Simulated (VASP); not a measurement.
Calculation: revTPSS meta-GGA, VASP's PBE PAW potentials (set 64) (plane waves; VASP).

Input for VASP

**INCAR**
```
ALGO=All
EDIFF=1E-6
ENCUT=520
ISMEAR=0
ISPIN=2
ISYM=0
LASPH=.TRUE.
LCHARG=.FALSE.
LMIXTAU=.TRUE.
LORBIT=10
LREAL=.FALSE.
LWAVE=.FALSE.
MAGMOM=0
METAGGA=RTPSS
NELM=200
NUPDOWN=0
PREC=Normal
SIGMA=0.01
SYSTEM=Ca atom
```

**KPOINTS**
```
K-points
0
Gamma
 1 1 1
0 0 0
```

POSCAR:
```
Ca atom
1
   12.0000000000     0.0000000000     0.0000000000
    0.0000000000    12.5000000000     0.0000000000
    0.0000000000     0.0000000000    13.0000000000
Ca
1
Direct
  0.0000000000   0.0000000000   0.0000000000
```

POTCAR, in this order: Ca_sv (PBE.64 set). Program: vasp_gam. Read from the step before: WAVECAR.

Output

File OSZICAR:
```
       N       E                     dE             d eps       ncg     rms           ort
SDA:   1    -0.205063331762E+00   -0.20506E+00    0.00000E+00     9   0.980E-01   0.000E+00
CGA:   2    -0.251262513487E+00   -0.46199E-01   -0.45688E-01     9   0.612E-01   0.135E-02
CGA:   3    -0.258750673743E+00   -0.74882E-02   -0.80041E-02     9   0.105E-01   0.378E-04
CGA:   4    -0.260787585216E+00   -0.20369E-02   -0.20349E-02     9   0.852E-02  -0.476E-04
CGA:   5    -0.263031697656E+00   -0.22441E-02   -0.23051E-02     9   0.729E-02  -0.515E-03
CGA:   6    -0.264211999239E+00   -0.11803E-02   -0.11159E-02     9   0.508E-02   0.145E-02
SDA:   7    -0.265277719302E+00   -0.10657E-02   -0.10638E-02     9   0.310E-02  -0.147E-02
SDA:   8    -0.269426227638E+00   -0.41485E-02   -0.54521E-03     9   0.136E+00   0.115E-01
 trl   9    -0.263070164134E+00    0.63561E-02   -0.33035E-02     9   0.136E+00  -0.220E-01
CGA:  10    -0.265457694490E+00    0.39685E-02   -0.33035E-02     9   0.857E-03  -0.707E-02
CGA:  11    -0.265667560172E+00   -0.20987E-03   -0.21095E-03     9   0.575E-03  -0.188E-04
SDA:  12    -0.265691632831E+00   -0.24073E-04   -0.14352E-03     9   0.467E-03   0.517E-03
CGA:  13    -0.265778868346E+00   -0.87236E-04   -0.87251E-04     9   0.131E-03  -0.347E-05
SDA:  14    -0.265796674463E+00   -0.17806E-04   -0.32624E-04     9   0.955E-04   0.109E-03
SDA:  15    -0.265802352122E+00   -0.56777E-05   -0.56676E-05     9   0.761E-04   0.836E-04
 trl  16    -0.265802352087E+00    0.34788E-10   -0.45310E-04     9   0.761E-04   0.761E-04
SDA:  17    -0.265802352046E+00    0.75829E-10   -0.45310E-04     9   0.791E-04   0.761E-04
   1 F= -.26580235E+00 E0= -.26580235E+00  d E =-.231410E-43  mag=    -0.0000
```

### OUTCAR
```
------------------------ aborting loop because EDIFF is reached ----------------------------------------
  FORCE on cell =-STRESS in cart. coord.  units (eV):
  Direction    XX          YY          ZZ          XY          YZ          ZX
  --------------------------------------------------------------------------------------
  Total       -0.0171979     -0.0093818     -0.0037725     -0.0000055     -0.0000162      0.0000193
  in kB       -0.0141303     -0.0077083     -0.0030996     -0.0000045     -0.0000133      0.0000159
  external PRESSURE =      -0.0083127 kB  Pullay stress =       0.0000000 kB
  volume of cell :     1950.00
      direct lattice vectors                 reciprocal lattice vectors
    12.000000000  0.000000000  0.000000000     0.083333333  0.000000000  0.000000000
     0.000000000 12.500000000  0.000000000     0.000000000  0.080000000  0.000000000
     0.000000000  0.000000000 13.000000000     0.000000000  0.000000000  0.076923077
 POSITION                                       TOTAL-FORCE (eV/Angst)
 -----------------------------------------------------------------------------------
      0.00000      0.00000      0.00000        -0.000035     -0.000014     -0.000019
 -----------------------------------------------------------------------------------
    total drift:                               -0.000035     -0.000014     -0.000019
  FREE ENERGIE OF THE ION-ELECTRON SYSTEM (eV)
  ---------------------------------------------------
  free  energy   TOTEN  =        -0.2658023520 eV

  energy  without entropy=       -0.2658023520  energy(sigma->0) =       -0.26580235

 total charge

# of ion       s       p       d       tot
------------------------------------------
    1        2.159   5.788   0.000   7.947

 magnetization (x)

# of ion       s       p       d       tot
------------------------------------------
    1       -0.001   0.000  -0.000  -0.001
```
(Selected blocks of OUTCAR.)

The atom is in its closed-shell 4s² singlet, the ground state of Ca.

The cell is a free atom in a box.
